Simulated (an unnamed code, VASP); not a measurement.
# Cross-check of TiS2 between VASP and the unnamed code

One calculation is typed for both programs; each brings its own data sets and cutoff. How far apart do they land? The cell is taken from a series of runs on this material, whose earlier steps may have relaxed, scaled, displaced or heated it; both programs get it as it stands.

Program: the unnamed code. Level of theory: plane waves, with VASP 6.6.1 beside it; zone-centre phonons at LDA. Results are calculated unless marked as measured.

## (1) The structure

The cell holds 3 atoms: 1 Ti and 2 S. Cell: a = 3.353 Å, b = 3.353 Å, c = 29.504 Å, α = 90.0°, β = 90.0°, γ = 120.0°. Vacuum lies along c.

## (2) the unnamed code: zone-centre phonons, LDA

The unnamed code runs on its PAW soft_1 files.

Second derivatives magnify differences that forces hide, and they need a tight electronic threshold.

File input.yaml:

```yaml
crystal:
  lattice:
    - [3.3533006683, 0.0, 0.0]
    - [-1.6766503342, 2.9040435652, 0.0]
    - [0.0, 0.0, 29.504]
  atoms:
    - { symbol: Ti, position: [0.0, 0.0, 0.3389370933] }
    - { symbol: S, position: [0.3333333333, 0.6666666667, 0.3864154637] }
    - { symbol: S, position: [0.6666666667, 0.3333333333, 0.2914587229] }
  periodic: [true, true, false]
kpoints:
  mp_grid: { grid: [15, 15, 1] }
hamiltonian:
  xc: lda
  pseudopotentials: { kind: paw, paw: { folder: soft_1 }, xc_functional: pbe }
scf:
  occupations: { method: methfessel_paxton, width: 0.2 }
output:
  eigenvalues: true
phonons:
  method: dfpt
```

On the command line:

```bash
$ dft run input.yaml --threads 4 --pin off --max-ram 16384MiB --backend cpu --events-out ev --progress --plain --runs-dir out
```

Numbers of over 12 decimals in the logs are rounded to 6 here.

Output:

```text
Warning: crystal.symmetry: narrowed to the stabiliser of the run's FFT grids — unitary ops 12 → 6. A phonons.method: dfpt run fills in the rows of the dynamical matrix that it does not solve by its symmetry operations, which is exact only for operations that map its FFT grids onto themselves: filled in by any other, the frequencies could depend on the order in which like atoms are typed, or, by more than the grids' own error, on where the crystal sits among the grids' points. Excluded: 6 operations. The run can therefore solve more perturbations, solve them on more k-points, or both, and cost more. [rest of the remark cut]
Engine: dft, aarch64-unknown-linux-gnu
Pseudopotentials: kind: paw
Pseudopotential: Ti, paw, valence charge 12, recommended cutoff 420 eV (normal), soft_1/Ti.paw
Pseudopotential: S, paw, valence charge 6, recommended cutoff 420 eV (normal), soft_1/S.paw
Functional definition: SPW92
  exchange = slater_x
  correlation = pw_c
Crystal: 3 atoms, lattice volume = 287.314 Å³
Basis set: ecut = 420 eV, 5667 PW (Γ), exchange–correlation on 48×48×400 points (8 copies of the dense FFT grid, shifted against one another)
Bands: 16, of which v1, the nominal top of the filled ones, is band 12 counted from 1 (11 counted from 0)
Symmetry: 12 space group operations
k-points: 64 of 225 (irreducible under 2 space group operations, time reversal used)
Non-local potential: Ti, projectors of the file, l = 0: 3, l = 1: 2, l = 2: 3, l = 3: 1
Non-local potential: S, projectors of the file, l = 0: 2, l = 1: 2, l = 2: 1
PAW form: soft (Blöchl's): semilocal exchange-correlation on the pseudo side does not see the compensation charge
PAW frozen core: Ti, regenerated for the run's functional, and the local potential with it (the file was generated under x = pbe(κ = 0.804, μ = 0.219515), c = pbe(β = 0.066725))
PAW frozen core: S, regenerated for the run's functional, and the local potential with it (the file was generated under x = pbe(κ = 0.804, μ = 0.219515), c = pbe(β = 0.066725))
PAW one-centre angular grid: Ti, 590 points (default); XC on 64 Gauss nodes
PAW one-centre angular grid: S, 110 points (default); XC on 64 Gauss nodes
Initial density: superposition of atomic densities (neutral atoms: chi_scale 0, normalization atom)
Initial wavefunctions: pseudopotential atomic-orbital guess
Functional: x = slater, c = lda
SCF iter   1: F=—  HF=-4194.254486 eV  |F-HF|=—  |Δ(HF+E_count)|=         —  Δρ=3.00e-2  dr2=3.28e0  ethr=3.10e-3  ⟨swp⟩=15.9  Hψ=10561  notcnv=0
preconditioner: auto → none  [insulator: Δε(μ)=0.740 eV  Ē_g=7.837 eV  σ=0.200 eV  W_gap=1.03  n_scr=16 (ndim 8)  ℏωp=8.8 eV  f_vac=0.763  D(μ)=-0.01/eV (n_scr^D=0)  ε∞_Penn≈2.3]
SCF iter   2: F=—  HF=-4194.146313 eV  |F-HF|=—  |Δ(HF+E_count)|=   1.08e-1  S|Δr|=    0.00e0  Δρ=4.10e-2  dr2=8.40e0  ethr=3.10e-3  ⟨swp⟩=4.8  Hψ=3489  notcnv=0  recentre
preconditioner: auto → LDOS  [metal: Δε(μ)=0.038 eV  Ē_g=6.265 eV  σ=0.200 eV  W_gap=0.16  n_scr=16 (ndim 8)  ℏωp=8.8 eV  f_vac=0.770  D(μ)=1.86/eV (n_scr^D=10)  β→1.0]
SCF iter   3: F=—  HF=-4193.474568 eV  |F-HF|=—  |Δ(HF+E_count)|=   6.72e-1  S|Δr|=    0.00e0  Δρ=1.43e-2  dr2=7.26e-1  ethr=3.10e-3  ⟨swp⟩=4.7  Hψ=3045  notcnv=0  defer=1
SCF iter   4: F=—  HF=-4193.306950 eV  |F-HF|=—  |Δ(HF+E_count)|=   1.68e-1  S|Δr|=    0.00e0  Δρ=2.12e-3  dr2=1.23e-2  ethr=3.03e-3  ⟨swp⟩=3.0  Hψ=2165  notcnv=0
SCF iter   5: F=—  HF=-4193.306667 eV  |F-HF|=—  |Δ(HF+E_count)|=   2.83e-4  S|Δr|=    0.00e0  Δρ=7.63e-4  dr2=1.35e-3  ethr=5.14e-5  ⟨swp⟩=3.1  Hψ=2234  notcnv=0
SCF iter   6: F=—  HF=-4193.306431 eV  |F-HF|=—  |Δ(HF+E_count)|=   2.35e-4  S|Δr|=    0.00e0  Δρ=1.97e-4  dr2=7.92e-5  ethr=5.63e-6  ⟨swp⟩=3.6  Hψ=2443  notcnv=0
SCF iter   7: F=—  HF=-4193.306446 eV  |F-HF|=—  |Δ(HF+E_count)|=   1.47e-5  S|Δr|=    0.00e0  Δρ=1.37e-5  dr2=2.02e-6  ethr=3.30e-7  ⟨swp⟩=2.7  Hψ=2207  notcnv=0
SCF iter   8: F=—  HF=-4193.306353 eV  |F-HF|=—  |Δ(HF+E_count)|=   9.30e-5  S|Δr|=    0.00e0  Δρ=5.53e-6  dr2=9.23e-8  ethr=8.43e-9  ⟨swp⟩=3.2  Hψ=2042  notcnv=0
SCF iter   9: F=—  HF=-4193.306353 eV  |F-HF|=—  |Δ(HF+E_count)|=   7.63e-8  S|Δr|=    0.00e0  Δρ=4.44e-7  dr2=4.80e-10  ethr=3.85e-10  ⟨swp⟩=3.1  Hψ=2126  notcnv=0
SCF iter  10: F=—  HF=-4193.306353 eV  |F-HF|=—  |Δ(HF+E_count)|=   4.24e-9  S|Δr|=    0.00e0  Δρ=1.04e-7  dr2=1.97e-11  ethr=2.00e-12  ⟨swp⟩=4.0  Hψ=2708  notcnv=0
SCF iter  11: F=-4193.306353 eV  HF=-4193.306353 eV  |F-HF|=1.09e-11  |Δ(HF+E_count)|=  6.02e-10  S|Δr|=    0.00e0  Δρ=3.04e-8  dr2=3.58e-12  ethr=1.00e-12  ⟨swp⟩=13.8  Hψ=8505  notcnv=0
SCF 1 converged in 11 iterations: F = -4193.306353 eV  dr2 = 3.58e-12
  greatest PAW one-centre occupation: 0.998 electrons in one spin orbital (limit 2), on the Ti atom at site 0 (counted from 0), in its partial waves of l = 0
DFPT response loops at Γ: preconditioner auto → none (partly filled bands, converged f_vac=0.772); β = 0.50; Broyden in place of MSR1
SCF converged after 11 iterations
Stability not checked: this state was not tested for a lower state beside it, because cold or Methfessel-Paxton smearing, or corrected tetrahedra, fill the levels in a way that the test cannot read (fill_not_monotonic; see scf.lower_state_search)
Free energy (F): -4193.306353 eV
Harris-Foulkes:  -4193.306353 eV  (|F-HF|=1.09e-11)
Internal energy: -4193.309248 eV  (E = F + TS)
E sigma→0 (E₀):  -4193.307077 eV
Entropy (-TS):   0.002895 eV (0.965 meV/atom)
Fermi energy:    -5.950021 eV
Step filling:    the computed levels leave a gap of 0.0000 eV = 0.0 smearing widths at the electron count; against every level under it full and every level over it empty, smearing changes F+E_penalty+E_count by +0.254 meV and its σ→0 estimate by -0.470 meV
--- Per-component energies (eV) ---
  E_band       = -541.521671
  E_kinetic    = 492.252247
  E_local      = -33880.098840  (includes V_loc(G=0)·N_el)
  E_nonlocal   = 134.840694
  E_hartree    = 16608.192729
  E_xc         = -292.014916
  E_vxc        = -311.528173  (∫ρ·V_xc dr)
  E_paw        = -2146.497744  (= ΣΔE_a)
  E_vpaw       = -193.372892  (= ΣTr[D̂ρ^β])
  E_aug_tail   = -0.000075  (compensation charges beyond the density's cutoff)
  E_ewald      = 14889.384312
  E_core_change = 0.632346  (= ΣΔE_core)
  E_smearing   = 0.002895  (= −TS)
  E_closure    = -0.000000  (closes the sum)
  Σ components = -4193.306353   (vs F -4193.306353, Δ=0.00e0)
--- Band table (eV; the first three rows and the last of 64) ---
  k-point 0: bands = [... 8 lower, -8.7721, -7.4092, -5.7855, -5.7855, -5.4986, -5.4986, -4.8394, -2.0368]
  k-point 1: bands = [... 8 lower, -8.7503, -7.2443, -6.3604, -6.1504, -5.3087, -5.1434, -4.7134, -2.2690]
  k-point 2: bands = [... 8 lower, -8.6939, -7.2696, -6.9717, -6.5873, -5.3215, -4.7443, -4.4650, -2.6896]
  k-point 63: bands = [... 8 lower, -8.9836, -8.8488, -8.5727, -7.6114, -4.9857, -4.4120, -4.0965, -2.9794]
--- Phonons (Γ-DFPT): 6 representative perturbations + reference, on 64 of 225 k-points (Σ response iterations 28) ---
  ASR residual: 5.544e-5 → 0.000e0 eV/Å²; symmetrization residual: 2.012e-5 eV/Å²
  The last average, over the group as it would stand without the narrowing to the FFT grids, took up to 1.432e-6 eV/Å² of the zone centre's force constants
  ASR residual per site (eV/Å²): 3.14e-5 5.54e-5 4.37e-5
  Γ frequencies (cm⁻¹): 0.00 0.00 0.00 178.72 178.72 246.29 246.29 331.66 380.63
  non-analytic LO–TO correction: not included (Born effective charges unavailable; polar crystals: no LO–TO splitting at Γ)
```

Run time: 63 s. Hardware: 4 threads of Arm Neoverse V1, shared host; peak memory 1.3 GiB.

In the SCF lines HF is the Harris–Foulkes energy and dr2 the Hartree energy of the density residual, in eV; the loop may stop once dr2 is under the threshold and the program's other checks hold. Hψ counts applications of the Hamiltonian.

(Part 1 of 2 ends here.)

[Lines on the potential files, build, host, timing and source positions are cut from VASP's logs without a mark.]

[Logs are printed without paths, hosts, clocks, repeated set-up lines and the standing remarks that a program may print on its own settings, such as how far it seeks lower states.]

[Hosts, paths, dates, database ids (printed as entryN), source tags and the programs' standing remarks are cut or masked in the printed files.]
